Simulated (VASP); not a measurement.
# Band-edge properties of PtSe

The runs below take PtSe at its given cell and follow the band edges through several levels. The cell is generated by rule, not measured, and may not be a known phase.

Method: PBEsol; plane waves and PAW (Pt, Se), in the first sound run; inputs show where later runs differ, in VASP 6.6.1.

This is a report of a sequence of runs, with most program output left out.

The structure was built from a prototype and need not be the compound's stable phase.

### 1. The starting structure

The structure is cubic, space group Fm-3m (No. 225). The conventional cell has a = 5.460 Å, b = 5.460 Å, c = 5.460 Å, α = 90.00°, β = 90.00°, γ = 90.00°. Nearest to Pt lie 6 Se at 2.73 Å. Nearest to Se lie 6 Pt at 2.73 Å. Farther neighbours and most contacts between anions are not listed.

Structure file:

```
Pt Se
1.0
     0.00000    2.73000    2.73000
     2.73000    0.00000    2.73000
     2.73000    2.73000    0.00000
Pt Se
1 1
Direct
  0.00000 0.00000 0.00000
  0.50000 0.50000 0.50000
```

### 2. Relaxation of the atoms

The cell is kept as given; the atoms are relaxed first, so that no residual force shifts the band edges.

File INCAR:

```
SYSTEM = PtSe
PREC = Accurate
ENCUT = 400
EDIFF = 1E-06
NELM = 100
ISMEAR = 0
SIGMA = 0.02
LREAL = .FALSE.
ALGO = Normal
GGA = PS
NBANDS = 14
LASPH = .TRUE.
LORBIT = 11
LWAVE = .FALSE.
LCHARG = .FALSE.
KPAR = 4
IBRION = 2
NSW = 40
ISIF = 2
EDIFFG = -0.005
```

File POSCAR:

```
PtSe
1.0
    0.0000000000      2.7300000000      2.7300000000
    2.7300000000      0.0000000000      2.7300000000
    2.7300000000      2.7300000000      0.0000000000
Pt Se
1 1
Direct
    0.0000000000      0.0000000000      0.0000000000
    0.5000000000      0.5000000000      0.5000000000
```

File KPOINTS:

```
Automatic mesh
0
Gamma
8 8 8
0 0 0
```

PAW data sets: Pt and Se (PBE family, release 64).

Started as:

```bash
$ mpirun -np 4 vasp_std
```

The job ended after 4 s (4 MPI ranks of AMD EPYC 9R45, shared host; peak memory 0.54 GiB).

The k-mesh is coarse for a metal. The PAW data sets were made with PBE, which is usual practice but a small mismatch for other functionals. The run keeps the 48 symmetry operations of its start, so it cannot find a distortion of lower symmetry.

The forces vanish from the start, and no atom moves.

This step gave:

| Quantity | Value |
| --- | --- |
| SCF cycles | 12 |
| electrons | 16 |
| bands | 14 |
| irreducible k-points | 29 |
| symmetry operations | 48 |
| free energy (TOTEN) | -10.62 eV |
| energy at zero smearing | -10.62 eV |
| Fermi energy | 6.053 eV |
| pressure | -15.34 GPa |
| metallic | yes |

### 3. Bands on a dense mesh

A dense even mesh and a path are solved together, since either alone can miss a band edge.

Edit INCAR of step 2 so:

```diff
@@ -10,3 +10,3 @@
 GGA = PS
-NBANDS = 14
+NBANDS = 20
 LASPH = .TRUE.
@@ -16,5 +16,2 @@
 KPAR = 4
-IBRION = 2
-NSW = 40
 ISIF = 2
-EDIFFG = -0.005
```

POSCAR is that of step 2.

File KPOINTS:

```
Automatic mesh
0
Gamma
12 12 12
0 0 0
```

File KPOINTS_OPT:

```
Line mode
24
Line-mode
Reciprocal
  0.00000000   0.00000000   0.00000000 GAMMA
  0.50000000   0.00000000   0.50000000 X

  0.50000000   0.00000000   0.50000000 X
  0.50000000   0.25000000   0.75000000 W

  0.50000000   0.25000000   0.75000000 W
  0.37500000   0.37500000   0.75000000 K

  0.37500000   0.37500000   0.75000000 K
  0.00000000   0.00000000   0.00000000 GAMMA

  0.00000000   0.00000000   0.00000000 GAMMA
  0.50000000   0.50000000   0.50000000 L

  0.50000000   0.50000000   0.50000000 L
  0.62500000   0.25000000   0.62500000 U

  0.62500000   0.25000000   0.62500000 U
  0.50000000   0.25000000   0.75000000 W

  0.50000000   0.25000000   0.75000000 W
  0.50000000   0.50000000   0.50000000 L

  0.50000000   0.50000000   0.50000000 L
  0.37500000   0.37500000   0.75000000 K

  0.62500000   0.25000000   0.62500000 U
  0.50000000   0.00000000   0.50000000 X
```

Started as:

```bash
$ mpirun -np 4 vasp_std
```

Elapsed: 22 s, on 4 MPI ranks; peak memory 0.73 GiB.

This step gave:

| Item | Value |
| --- | --- |
| bands | 20 |
| irreducible k-points | 72 |
| free energy (TOTEN) | -10.61 eV |
| energy at zero smearing | -10.61 eV |
| Fermi energy | 5.911 eV |
| pressure | -15.06 GPa |

The electronic bands at the labelled points (eV, zero at the Fermi level; # counts the bands kept):

| point | #5 | #6 | #7 | #8 | #9 | #10 | #11 |
| --- | --- | --- | --- | --- | --- | --- | --- |
| Γ | -2.54 | -1.19 | -1.19 | -1.19 | 0.82 | 10.00 | 11.14 |
| 0.52 of the way | -2.37 | -0.77 | -0.77 | -0.71 | 3.73 | 7.57 | 8.58 |
| X | -2.18 | -1.42 | -1.42 | -1.05 | 0.04 | 8.24 | 10.79 |
| 0.48 of the way | -1.58 | -1.42 | -1.38 | -1.11 | 1.81 | 8.10 | 9.87 |
| W | -1.46 | -1.42 | -1.38 | -1.24 | 4.54 | 7.43 | 8.46 |
| 0.52 of the way | -1.54 | -1.23 | -1.22 | -0.60 | 3.47 | 7.65 | 8.97 |
| K | -1.57 | -1.19 | -1.16 | 0.06 | 2.54 | 7.64 | 9.23 |
| 0.48 of the way | -1.93 | -1.34 | -0.63 | 2.15 | 5.07 | 6.27 | 7.72 |
| Γ | -2.54 | -1.19 | -1.19 | -1.19 | 0.82 | 10.00 | 11.14 |
| 0.48 of the way | -2.19 | -1.75 | 0.78 | 0.78 | 3.75 | 7.33 | 8.72 |
| L | -1.71 | -1.33 | 2.58 | 2.58 | 3.42 | 6.31 | 6.31 |
| 0.48 of the way | -1.69 | -1.42 | 0.65 | 1.62 | 4.13 | 5.85 | 7.74 |
| U | -1.57 | -1.19 | -1.16 | 0.06 | 2.54 | 7.64 | 9.23 |
| 0.52 of the way | -1.53 | -1.24 | -1.22 | -0.68 | 3.60 | 7.64 | 8.93 |
| W | -1.46 | -1.42 | -1.38 | -1.24 | 4.54 | 7.43 | 8.46 |
| 0.48 of the way | -1.75 | -1.43 | 0.28 | 0.75 | 4.87 | 5.48 | 8.38 |
| L | -1.71 | -1.33 | 2.58 | 2.58 | 3.42 | 6.31 | 6.31 |
| 0.48 of the way | -1.69 | -1.42 | 0.65 | 1.62 | 4.13 | 5.85 | 7.74 |
| K | -1.57 | -1.19 | -1.16 | 0.06 | 2.54 | 7.64 | 9.23 |
| jump to U | -1.57 | -1.19 | -1.16 | 0.06 | 2.54 | 7.64 | 9.23 |
| 0.52 of the way | -1.46 | -1.36 | -1.30 | -1.08 | 0.90 | 8.11 | 10.30 |
| X | -2.18 | -1.42 | -1.42 | -1.05 | 0.04 | 8.24 | 10.79 |

Of the projections kept (Pt, Se), the largest for each band there; the rest of the weight can lie on other orbitals:

```csv
point,#5,#6,#7,#8,#9,#10,#11
Γ,Pt 0.99,Se 0.93,Se 0.93,Se 0.93,Pt 0.59,-,Pt 0.53
X,Pt 0.98,Pt 1.00,Pt 1.00,Pt 0.94,Pt 0.84,Pt 0.75,Se 0.80
W,Pt 0.86,Pt 1.00,Pt 0.94,Pt 0.93,Pt 0.54,Pt 0.74,Se 0.64
K,Pt 1.00,Pt 0.94,Pt 0.93,Pt 0.68,Pt 0.69,Pt 0.50,Se 0.79
Γ,Pt 0.99,Se 0.93,Se 0.93,Se 0.93,Pt 0.59,-,Pt 0.53
L,Pt 1.00,Pt 0.96,Pt 0.54,Pt 0.54,Pt 0.55,Pt 0.71,Pt 0.71
```

At -15.1 GPa the cell is away from the equilibrium volume of this level: left free, it would shrink.

### 4. Bands with spin-orbit coupling

This step: PBEsol, spin-orbit coupling; plane waves and PAW (Pt, Se); invented cell (VASP 6.6.1).

Spin-orbit coupling can split and shift the band edges, more so for heavy elements, so the bands are solved again with spinors.

Edit INCAR of step 3 so:

```diff
@@ -10,4 +10,9 @@
 GGA = PS
-NBANDS = 20
+LNONCOLLINEAR = .TRUE.
+MAGMOM = 0 0 0 0 0 0
+NBANDS = 28
+GGA_COMPAT = .FALSE.
 LASPH = .TRUE.
+LSORBIT = .TRUE.
+LMAXMIX = 4
 LORBIT = 11
```

POSCAR is that of step 3.

File KPOINTS:

```
Automatic mesh
0
Gamma
8 8 8
0 0 0
```

Edit KPOINTS_OPT of step 3 so:

```diff
@@ -1,3 +1,3 @@
 Line mode
-24
+16
 Line-mode
```

Started as:

```bash
$ mpirun -np 4 vasp_ncl
```

Run time: 46 s. Hardware: 4 MPI ranks; peak memory 1 GiB; 3 min of CPU time.

Numbers from this step:

| Item | Value |
| --- | --- |
| bands | 28 |
| irreducible k-points | 29 |
| free energy (TOTEN) | -10.98 eV |
| energy at zero smearing | -10.98 eV |
| Fermi energy | 6.064 eV |
| pressure | -14.84 GPa |

The spin moment in the PAW sphere vanishes on all atoms.

On-site spin-orbit energy by atom:

```
atom  on-site spin-orbit energy (eV)
 Pt1                          -0.685
 Se2                          -0.031
```

The electronic bands at the labelled points (eV, zero at the Fermi level; # counts the bands kept):

```csv
point,#11,#12,#13,#14,#15,#16,#17,#18
Γ,-1.71,-1.71,-1.11,-1.11,-1.11,-1.11,0.67,0.67
0.53 of the way,-1.44,-1.44,-0.63,-0.63,-0.63,-0.63,3.41,3.41
X,-2.31,-2.31,-1.23,-1.23,-0.90,-0.90,-0.09,-0.09
0.47 of the way,-1.71,-1.71,-1.16,-1.16,-0.92,-0.92,1.59,1.59
W,-1.26,-1.26,-1.21,-1.21,-0.99,-0.99,4.39,4.39
0.47 of the way,-1.29,-1.29,-1.01,-1.01,-0.70,-0.70,3.47,3.47
K,-1.26,-1.26,-0.95,-0.95,-0.03,-0.03,2.38,2.38
0.47 of the way,-1.37,-1.37,-0.70,-0.70,2.08,2.08,4.90,4.90
Γ,-1.71,-1.71,-1.11,-1.11,-1.11,-1.11,0.67,0.67
0.47 of the way,-1.70,-1.70,0.57,0.57,0.64,0.64,3.53,3.53
L,-1.19,-1.19,2.43,2.43,2.49,2.49,3.18,3.18
0.47 of the way,-1.28,-1.28,0.58,0.58,1.55,1.55,3.94,3.94
U,-1.26,-1.26,-0.95,-0.95,-0.03,-0.03,2.38,2.38
0.47 of the way,-1.28,-1.28,-1.00,-1.00,-0.60,-0.60,3.28,3.28
W,-1.26,-1.26,-1.21,-1.21,-0.99,-0.99,4.39,4.39
0.47 of the way,-1.31,-1.31,0.11,0.11,0.60,0.60,4.64,4.64
L,-1.19,-1.19,2.43,2.43,2.49,2.49,3.18,3.18
0.47 of the way,-1.28,-1.28,0.58,0.58,1.55,1.55,3.94,3.94
K,-1.26,-1.26,-0.95,-0.95,-0.03,-0.03,2.38,2.38
jump to U,-1.26,-1.26,-0.95,-0.95,-0.03,-0.03,2.38,2.38
0.47 of the way,-1.52,-1.52,-1.04,-1.04,-0.91,-0.91,0.92,0.92
X,-2.31,-2.31,-1.23,-1.23,-0.90,-0.90,-0.09,-0.09
```

Of the projections kept (Pt, Se), the largest for each band there; the rest of the weight can lie on other orbitals:

```
point      #11      #12      #13      #14      #15      #16      #17      #18
    Γ  Se 0.91  Se 0.91  Se 0.93  Se 0.93  Se 0.93  Se 0.93  Pt 0.59  Pt 0.59
    X  Pt 0.98  Pt 0.98  Pt 1.00  Pt 1.00  Pt 0.96  Pt 0.96  Pt 0.84  Pt 0.84
    W  Pt 0.92  Pt 0.92  Pt 0.91  Pt 0.91  Pt 0.96  Pt 0.96  Pt 0.54  Pt 0.54
    K  Pt 0.96  Pt 0.96  Pt 0.94  Pt 0.94  Pt 0.71  Pt 0.71  Pt 0.69  Pt 0.69
    Γ  Se 0.91  Se 0.91  Se 0.93  Se 0.93  Se 0.93  Se 0.93  Pt 0.59  Pt 0.59
    L  Pt 0.98  Pt 0.98  Pt 0.53  Pt 0.53  Pt 0.56  Pt 0.56  Pt 0.58  Pt 0.58
```

### 5. Orbitals for bands with HSE06, ENCUT 400

This step: PBE; plane waves and PAW (Pt, Se); invented cell (VASP 6.6.1).

The hybrid starts from PBE orbitals, which saves many expensive cycles.

File INCAR:

```
SYSTEM = PtSe
PREC = Accurate
ENCUT = 400
EDIFF = 1E-05
NELM = 100
ISMEAR = 0
SIGMA = 0.02
LREAL = .FALSE.
ALGO = Normal
GGA = PE
NBANDS = 14
LASPH = .TRUE.
LORBIT = 11
LWAVE = .TRUE.
LCHARG = .FALSE.
KPAR = 4
```

POSCAR is that of step 4.

File KPOINTS:

```
Automatic mesh
0
Gamma
4 4 4
0 0 0
```

Started as:

```bash
$ mpirun -np 4 vasp_std
```

Wall time 2.6 s (4 MPI ranks); peak memory 0.53 GiB; 8 s of CPU time.

Numbers from this step:

```
bands                   : 14
irreducible k-points    : 8
free energy (TOTEN)     : -9.316 eV
energy at zero smearing : -9.313 eV
Fermi energy            : 6.324 eV
pressure                : -7.895 GPa
```

The run ends at a pressure of -7.90 GPa.

### 6. Bands with HSE06, ENCUT 400

This step: HSE06; plane waves and PAW (Pt, Se); invented cell (VASP 6.6.1).

A quarter of screened exact exchange corrects much of the semilocal gap error; its cost forces a coarser mesh.

File INCAR:

```
SYSTEM = PtSe
PREC = Accurate
ENCUT = 400
EDIFF = 1E-06
NELM = 100
ISMEAR = 0
SIGMA = 0.02
LREAL = .FALSE.
ALGO = Normal
LHFCALC = .TRUE.
AEXX = 0.25
GGA = PE
HFSCREEN = 0.2
LASPH = .TRUE.
NBANDS = 14
PRECFOCK = Fast
LORBIT = 11
LWAVE = .FALSE.
LCHARG = .FALSE.
KPAR = 4
ISIF = 2
```

POSCAR is that of step 5.

KPOINTS is that of step 5.

Edit KPOINTS_OPT of step 4 so:

```diff
@@ -1,3 +1,3 @@
 Line mode
-16
+8
 Line-mode
```

The WAVECAR or CHGCAR of an earlier step is read.

Started as:

```bash
$ mpirun -np 4 vasp_std
```

Wall time 64 s (4 MPI ranks).

The run ended with an error.

VASP's message: “internal error in CHECK_GEN_LAYOUT: G-vectors changed at ik:16 old: 744 new: 741”. No number of this run is used.

### 7. Orbitals for bands with HSE06, ENCUT 407

Against the failed run before it, this one has the cutoff, the threshold and the exact exchange changed.

This step: PBE; plane waves and PAW (Pt, Se); invented cell (VASP 6.6.1).

File INCAR:

```
SYSTEM = PtSe
PREC = Accurate
ENCUT = 407
EDIFF = 1E-05
NELM = 100
ISMEAR = 0
SIGMA = 0.02
LREAL = .FALSE.
ALGO = Normal
GGA = PE
NBANDS = 14
LASPH = .TRUE.
LORBIT = 11
LWAVE = .TRUE.
LCHARG = .FALSE.
KPAR = 4
```

POSCAR is that of step 6.

KPOINTS is that of step 6.

Started as:

```bash
$ mpirun -np 4 vasp_std
```

Elapsed: 2.6 s, on 4 MPI ranks; peak memory 0.52 GiB.

Numbers from this step:

| Quantity | Value |
| --- | --- |
| pressure | -7.876 GPa |

The run ends at a pressure of -7.88 GPa.

### 8. Bands with HSE06, ENCUT 407

This step: HSE06; plane waves and PAW (Pt, Se); invented cell (VASP 6.6.1).

File INCAR:

```
SYSTEM = PtSe
PREC = Accurate
ENCUT = 407
EDIFF = 1E-06
NELM = 100
ISMEAR = 0
SIGMA = 0.02
LREAL = .FALSE.
ALGO = Normal
LHFCALC = .TRUE.
AEXX = 0.25
GGA = PE
HFSCREEN = 0.2
LASPH = .TRUE.
NBANDS = 14
PRECFOCK = Fast
LORBIT = 11
LWAVE = .FALSE.
LCHARG = .FALSE.
KPAR = 4
ISIF = 2
```

POSCAR is that of step 7.

KPOINTS is that of step 7.

KPOINTS_OPT is that of step 6.

The run starts from files that an earlier step left in the folder.

Started as:

```bash
$ mpirun -np 4 vasp_std
```

It took 66 s on 4 MPI ranks.

The run ended with an error.

VASP's message: “internal error in CHECK_GEN_LAYOUT: G-vectors changed at ik:15 old: 756 new: 753”. No number of this run is used.

### 9. Outcome

```
gap, PBEsol                  : none
gap with spin-orbit coupling : none
```

**Reading.** At this level the bands overlap or touch. Masses were not obtained, since there is no gap at this level. The strain response was not obtained, since there is no gap at this level.

[Lines on the potential files, build, host, timing and source positions are cut from VASP's logs without a mark.]

[Logs are printed without paths, hosts, clocks, repeated set-up lines and the standing remarks that a program may print on its own settings, such as how far it seeks lower states.]

[Hosts, paths, dates, database ids (printed as entryN), source tags and the programs' standing remarks are cut or masked in the printed files.]

[In band tables of VASP the shares of atoms and orbitals are scaled to a sum of 1 inside the atoms' spheres.]
